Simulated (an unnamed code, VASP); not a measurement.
# Na32H102Cl32O51 in two plane-wave programs

Aim: how closely do two programs agree when they are given the same cell, functional and k mesh? The cell is taken from a series of runs on this material, whose earlier steps may have relaxed, scaled, displaced or heated it; both programs get it as it stands.

Main program and level: unnamed code; plane waves, with VASP 6.6.1 beside it; single point at PBE with D3(BJ).

**1. Starting point**

The cell holds 217 atoms: 32 Na, 32 Cl, 51 O and 102 H. Cell: a = 11.280 Å, b = 11.280 Å, c = 23.087 Å, α = 90.0°, β = 90.0°, γ = 90.0°. It derives from NaCl (NaCl(100), 4 layers, 2 x 2 surface cells, a = 5.64 A). The structure's axis is c.

**2. VASP: single point, PBE with D3(BJ)**

A single point gives forces, pressure and levels at one fixed geometry, so differences don't come from the geometry; what else differs is listed under the comparison.

Lines of VASP's logs that name or quote its potential files are left out.

File INCAR:

```
SYSTEM = Na32H102Cl32O51
PREC = Accurate
ENCUT = 520
EDIFF = 1E-05
NELM = 100
ISMEAR = 0
SIGMA = 0.05
LREAL = Auto
ALGO = Fast
GGA = PE
IVDW = 12
NBANDS = 579
LORBIT = 11
LWAVE = .FALSE.
LCHARG = .FALSE.
ISIF = 2
```

File POSCAR:

```
Na32H102Cl32O51
1.0
   11.2800000000      0.0000000000      0.0000000000
    0.0000000000     11.2800000000      0.0000000000
    0.0000000000      0.0000000000     23.0865300000
Na Cl O H
32 32 51 102
Direct
    0.0000000000      0.0000000000      0.0000000000
    0.0000000000      0.2500000000      0.1221500000
    0.2500000000      0.0000000000      0.1221500000
    0.2500000000      0.2500000000      0.0000000000
    0.0000000000      0.0000000000      0.2443000000
    0.0000000000      0.2500000000      0.3664500000
    0.2500000000      0.0000000000      0.3664500000
    0.2500000000      0.2500000000      0.2443000000
    0.0000000000      0.5000000000      0.0000000000
    0.0000000000      0.7500000000      0.1221500000
    0.2500000000      0.5000000000      0.1221500000
    0.2500000000      0.7500000000      0.0000000000
    0.0000000000      0.5000000000      0.2443000000
    0.0000000000      0.7500000000      0.3664500000
    0.2500000000      0.5000000000      0.3664500000
    0.2500000000      0.7500000000      0.2443000000
    0.5000000000      0.0000000000      0.0000000000
    0.5000000000      0.2500000000      0.1221500000
    0.7500000000      0.0000000000      0.1221500000
    0.7500000000      0.2500000000      0.0000000000
    0.5000000000      0.0000000000      0.2443000000
    0.5000000000      0.2500000000      0.3664500000
    0.7500000000      0.0000000000      0.3664500000
    0.7500000000      0.2500000000      0.2443000000
    0.5000000000      0.5000000000      0.0000000000
    0.5000000000      0.7500000000      0.1221500000
    0.7500000000      0.5000000000      0.1221500000
    0.7500000000      0.7500000000      0.0000000000
    0.5000000000      0.5000000000      0.2443000000
    0.5000000000      0.7500000000      0.3664500000
[... 181 atom lines left out ...]
    0.9301300000      0.9742400000      0.5686800000
    0.8971700000      0.8340900000      0.5761000000
    0.0934300000      0.3135300000      0.8214500000
    0.1758100000      0.4140800000      0.7903100000
    0.4129600000      0.6116100000      0.5685800000
    0.5576000000      0.6108400000      0.5656600000
```

File KPOINTS:

```
Automatic mesh
0
Gamma
1 1 1
0 0 0
```

The projector-augmented-wave data sets are Na_pv, Cl, O and H (PBE family, release 64).

On the command line:

```
$ export OMP_NUM_THREADS=5
$ mpirun -np 1 vasp_gam
```

Numbers of over 12 decimals in the logs are rounded to 6 here.

The log of the run:

```text
[banner, memory and clock lines left out]
running    1 mpi-ranks, on    1 nodes
[...]
Offloading initialized ...    1 GPUs detected
[...]
LDA part: xc-table for (Slater+PW92), standard interpolation
 POSCAR, INCAR and KPOINTS ok, starting setup
[...]
entering main loop
       N       E                     dE             d eps       ncg     rms          rms(c)
DAV:   1     0.105285141449E+05    0.10529E+05   -0.44115E+05  1182   0.154E+03
DAV:   2     0.679728194125E+03   -0.98488E+04   -0.92802E+04  1318   0.410E+02
DAV:   3    -0.930002566585E+03   -0.16097E+04   -0.15822E+04  1337   0.187E+02
DAV:   4    -0.103526432570E+04   -0.10526E+03   -0.10409E+03  1436   0.490E+01
[...]
RMM:  16    -0.959790753964E+03    0.45007E-04   -0.24778E-04  1496   0.217E-02    0.179E-02
RMM:  17    -0.959790735353E+03    0.18611E-04   -0.87239E-05  1612   0.112E-02    0.579E-03
RMM:  18    -0.959790737067E+03   -0.17133E-05   -0.21624E-05  1136   0.634E-03
   1 F= -.97816237E+03 E0= -.97816237E+03  d E =-.243324E-19
```

Hardware: 1 × NVIDIA H100 80GB HBM3 (shared with other runs) with 1 MPI rank × 5 threads of AMD EPYC 7R13 (Zen 3), shared host.

From OUTCAR (step 2):

```text
  FREE ENERGIE OF THE ION-ELECTRON SYSTEM (eV)
  ---------------------------------------------------
  free  energy   TOTEN  =      -978.1623692824 eV

  energy  without entropy=     -978.1623692824  energy(sigma->0) =     -978.16236928

[... 1 further part left out ...]
```

The run ends at a pressure of -1.87 GPa, with forces up to 1.4 eV/Å.

**3. The unnamed code: single point, PBE with D3(BJ)**

The unnamed code runs on its default PAW (the set named soft_2) files.

The same cell, functional, mesh and smearing now go to the unnamed code, which takes its cutoff from its data sets.

File input.yaml:

```yaml
crystal:
  lattice:
    - [11.28, 0.0, 0.0]
    - [0.0, 11.28, 0.0]
    - [0.0, 0.0, 23.08653]
  atoms:
    - { symbol: Na, position: [0.0, 0.0, 0.0] }
    - { symbol: Cl, position: [0.25, 0.0, 0.0] }
    - { symbol: Na, position: [0.0, 0.25, 0.12215] }
    - { symbol: Cl, position: [0.25, 0.25, 0.12215] }
    - { symbol: Na, position: [0.25, 0.0, 0.12215] }
    - { symbol: Cl, position: [0.0, 0.0, 0.12215] }
    - { symbol: Na, position: [0.25, 0.25, 0.0] }
    - { symbol: Cl, position: [0.0, 0.25, 0.0] }
    - { symbol: Na, position: [0.0, 0.0, 0.2443] }
    - { symbol: Cl, position: [0.25, 0.0, 0.2443] }
    - { symbol: Na, position: [0.0, 0.25, 0.36645] }
    - { symbol: Cl, position: [0.25, 0.25, 0.36645] }
    - { symbol: Na, position: [0.25, 0.0, 0.36645] }
    - { symbol: Cl, position: [0.0, 0.0, 0.36645] }
    - { symbol: Na, position: [0.25, 0.25, 0.2443] }
    - { symbol: Cl, position: [0.0, 0.25, 0.2443] }
    - { symbol: Na, position: [0.0, 0.5, 0.0] }
    - { symbol: Cl, position: [0.25, 0.5, 0.0] }
    - { symbol: Na, position: [0.0, 0.75, 0.12215] }
    - { symbol: Cl, position: [0.25, 0.75, 0.12215] }
    - { symbol: Na, position: [0.25, 0.5, 0.12215] }
    - { symbol: Cl, position: [0.0, 0.5, 0.12215] }
    - { symbol: Na, position: [0.25, 0.75, 0.0] }
    - { symbol: Cl, position: [0.0, 0.75, 0.0] }
    - { symbol: Na, position: [0.0, 0.5, 0.2443] }
    - { symbol: Cl, position: [0.25, 0.5, 0.2443] }
    - { symbol: Na, position: [0.0, 0.75, 0.36645] }
    - { symbol: Cl, position: [0.25, 0.75, 0.36645] }
    - { symbol: Na, position: [0.25, 0.5, 0.36645] }
    - { symbol: Cl, position: [0.0, 0.5, 0.36645] }
[... 181 atom lines left out ...]
    - { symbol: O, position: [0.16298, 0.32698, 0.79541] }
    - { symbol: H, position: [0.09343, 0.31353, 0.82145] }
    - { symbol: H, position: [0.17581, 0.41408, 0.79031] }
    - { symbol: O, position: [0.48604, 0.5661, 0.57892] }
    - { symbol: H, position: [0.41296, 0.61161, 0.56858] }
    - { symbol: H, position: [0.5576, 0.61084, 0.56566] }
kpoints:
  mp_grid: { grid: [1, 1, 1] }
hamiltonian:
  xc: pbe
  dispersion: d3bj
scf:
  occupations: { method: gaussian, width: 0.05 }
output:
  forces: true
  stress: true
  populations: true
  dos:
    method: { smearing: { sigma: 0.08 } }
    de: 0.1
    projected:
      site_lists:
        Cl: [Cl]
        H: [H]
        Na: [Na]
        O: [O]
        solid: [0, 1, 2, 3, 4, 5, 6, 7, 8, 9, 10, 11, 12, 13, 14, 15, 16, 17, 18, 19, 20, 21, 22, 23, 24, 25, 26, 27, 28, 29, 30, 31, 32, 33, 34, 35, 36, 37, 38, 39, 40, 41, 42, 43, 44, 45, 46, 47, 48, 49, 50, 51, 52, 53, 54, 55, 56, 57, 58, 59, 60, 61, 62, 63]
  eigenvalues: true
```

On the command line:

```
$ dft run input.yaml --threads 4 --pin off --max-ram 8192MiB --backend cpu --events-out ev --progress --plain --runs-dir out
```

The log of the run:

```text
Engine: dft, aarch64-unknown-linux-gnu
Pseudopotentials: kind: paw
Pseudopotential: Na, paw, valence charge 9, recommended cutoff 420 eV (normal), Na.paw
Pseudopotential: Cl, paw, valence charge 7, recommended cutoff 420 eV (normal), Cl.paw
Pseudopotential: O, paw, valence charge 6, recommended cutoff 420 eV (normal), O.paw
Pseudopotential: H, paw, valence charge 1, recommended cutoff 420 eV (normal), H.paw
Functional definition: PBE
  parameter kappa = 0.804
  parameter beta = 0.066725
  exchange = pbe_x(kappa = kappa, mu = beta*pi^2/3)
  correlation = pbe_c(beta = beta)
Crystal: 217 atoms, lattice volume = 2937.493 Å³
Basis set: ecut = 420 eV, 57409 PW (Γ), exchange–correlation on 160×160×320 points (8 copies of the dense FFT grid, shifted against one another)
Bands: 677, of which v1, the nominal top of the filled ones, is band 460 counted from 1 (459 counted from 0)
Symmetry: 1 space group operations
Space group: P1 (ITA 1), of the structure as read, at distance tolerance 1.4e-4 Å
k-points: 1
Non-local potential: Na, projectors of the file, l = 0: 3, l = 1: 2, l = 2: 1
Non-local potential: Cl, projectors of the file, l = 0: 2, l = 1: 2, l = 2: 2
Non-local potential: O, projectors of the file, l = 0: 2, l = 1: 2, l = 2: 1
Non-local potential: H, projectors of the file, l = 0: 2, l = 1: 1
PAW form: soft (Blöchl's): semilocal exchange-correlation on the pseudo side does not see the compensation charge
PAW one-centre angular grid: Na, 110 points (default); XC on 64 Gauss nodes
PAW one-centre angular grid: Cl, 110 points (default); XC on 64 Gauss nodes
PAW one-centre angular grid: O, 110 points (default); XC on 64 Gauss nodes
PAW one-centre angular grid: H, 110 points (default); XC on 64 Gauss nodes
Initial density: superposition of atomic densities (neutral atoms: chi_scale 0, normalization atom), corrected by the library's trained network
Initial wavefunctions: pseudopotential atomic-orbital guess
Functional: x = pbe(κ = 0.804, μ = 0.219515), c = pbe(β = 0.066725)
SCF iter   1: F=—  HF=-112821.007076 eV  |F-HF|=—  |Δ(HF+E_count)|=         —  Δρ=1.93e-3  dr2=1.43e-1  ethr=1.77e-3  ⟨swp⟩=5.0  Hψ=2626  notcnv=0  defer=182
preconditioner: auto → Resta (q_TF=auto, 2.248 Å⁻¹)  ε∞=2.1  [insulator: Δε(μ)=4.174 eV  Ē_g=18.727 eV  σ=0.050 eV  W_gap=1.00  n_scr=552 (ndim 8)  ℏωp=20.0 eV  f_vac=0.155  D(μ)=0.00/eV (n_scr^D=0)  ε∞_Penn≈2.1]
SCF iter   2: F=—  HF=-112820.918531 eV  |F-HF|=—  |Δ(HF+E_count)|=   8.85e-2  Δρ=9.38e-4  dr2=3.08e-2  ethr=1.55e-5  ⟨swp⟩=2.0  Hψ=1034  notcnv=0  defer=209
SCF iter   3: F=—  HF=-112820.893734 eV  |F-HF|=—  |Δ(HF+E_count)|=   2.48e-2  Δρ=4.28e-4  dr2=7.38e-3  ethr=3.35e-6  ⟨swp⟩=2.0  Hψ=804  notcnv=0  defer=209
SCF iter   4: F=—  HF=-112820.891647 eV  |F-HF|=—  |Δ(HF+E_count)|=   2.09e-3  Δρ=1.43e-4  dr2=6.13e-4  ethr=8.02e-7  ⟨swp⟩=3.0  Hψ=799  notcnv=0  defer=209
SCF iter   5: F=—  HF=-112820.891671 eV  |F-HF|=—  |Δ(HF+E_count)|=   2.43e-5  Δρ=6.17e-5  dr2=8.97e-5  ethr=6.66e-8  ⟨swp⟩=2.0  Hψ=893  notcnv=0  defer=209
SCF iter   6: F=—  HF=-112820.875916 eV  |F-HF|=—  |Δ(HF+E_count)|=   1.58e-2  Δρ=2.19e-5  dr2=1.18e-5  ethr=9.75e-9  ⟨swp⟩=3.0  Hψ=1138  notcnv=0  defer=211
SCF iter   7: F=—  HF=-112820.875920 eV  |F-HF|=—  |Δ(HF+E_count)|=   3.65e-6  Δρ=8.68e-6  dr2=1.84e-6  ethr=1.29e-9  ⟨swp⟩=3.0  Hψ=899  notcnv=0  defer=211
SCF iter   8: F=—  HF=-112820.875921 eV  |F-HF|=—  |Δ(HF+E_count)|=   9.24e-7  Δρ=2.85e-6  dr2=2.00e-7  ethr=2.00e-10  ⟨swp⟩=3.0  Hψ=799  notcnv=0  defer=211
SCF iter   9: F=-112820.875921 eV  HF=-112820.875921 eV  |F-HF|=1.93e-8  |Δ(HF+E_count)|=   5.19e-8  Δρ=1.29e-6  dr2=4.31e-8  ethr=1.09e-11  ⟨swp⟩=18.0  Hψ=4619  notcnv=0
SCF 1 converged in 9 iterations: F = -112820.875921 eV  dr2 = 4.31e-8
  greatest PAW one-centre occupation: 0.999 electrons in one spin orbital (limit 2), on the Na atom at site 58 (counted from 0), in its partial waves of l = 0
SCF converged after 9 iterations
Free energy (F): -112820.875921 eV
Harris-Foulkes:  -112820.875921 eV  (|F-HF|=1.93e-8)
Internal energy: -112820.875921 eV  (E = F + TS)
E sigma→0 (E₀):  -112820.875921 eV
Fermi energy:    1.647783 eV
--- Per-component energies (eV) ---
  E_band       = -11604.371009
  E_kinetic    = 19348.568011
  E_local      = -93991.388778  (includes V_loc(G=0)·N_el)
  E_nonlocal   = 7217.271802
  E_hartree    = 35188.094442
  E_xc         = -9332.665209
  E_vxc        = -11459.780508  (∫ρ·V_xc dr)
  E_paw        = -37663.104061  (= ΣΔE_a)
  E_vpaw       = -3095.231702  (= ΣTr[D̂ρ^β])
  E_aug_tail   = 0.011031  (compensation charges beyond the density's cutoff)
  E_ewald      = -33569.286711
  E_disp       = -18.376448  (pairwise vdW)
  E_smearing   = -0.000000  (= −TS)
  E_closure    = 0.000000  (closes the sum)
  Σ components = -112820.875921   (vs F -112820.875921, Δ=0.00e0)
--- Forces (eV/Å), atoms counted from 1 ---
[...]
--- Löwdin populations: 217 sites ---
  site symbol       q [e]
     0     Na      8.2879
     1     Cl      7.6784
     2     Na      8.3005
     3     Cl      7.6650
     4     Na      8.3024
     5     Cl      7.6650
     6     Na      8.2863
     7     Cl      7.6493
     8     Na      8.3008
     9     Cl      7.6651
    10     Na      8.2781
    11     Cl      7.6379
    12     Na      8.2883
    13     Cl      7.6465
    14     Na      8.3008
    15     Cl      7.6656
    16     Na      8.2895
    17     Cl      7.6580
    18     Na      8.3028
    19     Cl      7.6649
    20     Na      8.3009
    21     Cl      7.6652
    22     Na      8.2848
    23     Cl      7.6801
[...]
209      H      0.6090
   210      H      0.6010
   211      O      6.7034
   212      H      0.6205
   213      H      0.6159
   214      O      6.6936
   215      H      0.6022
   216      H      0.6058
  spilling = 0.006086 (of n_electrons = 920.000000)
```

Wall time 76 s (4 threads of Arm Neoverse V2, shared host); peak memory 4.8 GiB.

**4. Differences**

Known differences besides the potentials themselves: the data sets hold 920 valence electrons in the unnamed code (default PAW (the set named soft_2) files) and 856 in VASP; the cutoff is 420 eV in the unnamed code and 520 eV in VASP (PREC = Accurate, projectors in real space); VASP leaves aspherical gradient terms in its spheres out (LASPH is not set), the unnamed code keeps them. Total energies have different zeros and are not compared.

The two programs side by side:

```
              quantity  unnamed  VASP  difference
        pressure (GPa)   -1.83  -1.87       +0.03
gap on the k mesh (eV)   4.018  3.999      +0.020
```

Forces on 10 of the 217 atoms, those with the largest forces and the largest differences (eV/Å; atoms numbered as in POSCAR):

```
atom        unnamed x, y, z            VASP x, y, z
H136   0.351, 0.181, -0.013    0.230, 0.164, -0.025
H143   0.220, -0.517, 0.436    0.270, -0.410, 0.390
H148   0.265, 1.179, -0.753    0.220, 1.107, -0.716
H161   -0.150, 0.794, 1.169    -0.139, 0.743, 1.090
H168  -1.376, 0.042, -0.079   -1.291, 0.008, -0.106
H175   0.826, 1.026, -0.645    0.772, 0.961, -0.606
H188  0.445, -0.721, -1.096   0.420, -0.696, -1.015
H211  -1.350, -0.138, 0.050   -1.260, -0.151, 0.013
H214   0.435, 0.039, -0.115   0.346, -0.016, -0.042
H217  -1.368, -0.223, 0.017  -1.278, -0.198, -0.004
```

The forces differ by 44 meV/Å r.m.s., which is 10.5 % of the r.m.s. force of 0.42 eV/Å (both taken over all components). A gap on the mesh is an upper bound, since the band edges may lie between its points.

**5. What came out**

| Quantity | Value |
| --- | --- |
| r.m.s. force difference (single point, PBE with D3(BJ)) | 11 % of the r.m.s. force |

In words: The r.m.s. force difference is 11 % of the r.m.s. force (single point, PBE with D3(BJ)), beyond the 3 % picked in this series as the mark of a large difference. What causes the difference of the single point, PBE with D3(BJ) pair stays open here. Such differences can come from data sets, numerical settings and the points named under the comparisons, not from the functional's error against experiment.

[Lines on the potential files, build, host, timing and source positions are cut from VASP's logs without a mark.]

[Logs are printed without paths, hosts, clocks, repeated set-up lines and the standing remarks that a program may print on its own settings, such as how far it seeks lower states.]

[Hosts, paths, dates, database ids (printed as entryN), source tags and the programs' standing remarks are cut or masked in the printed files.]
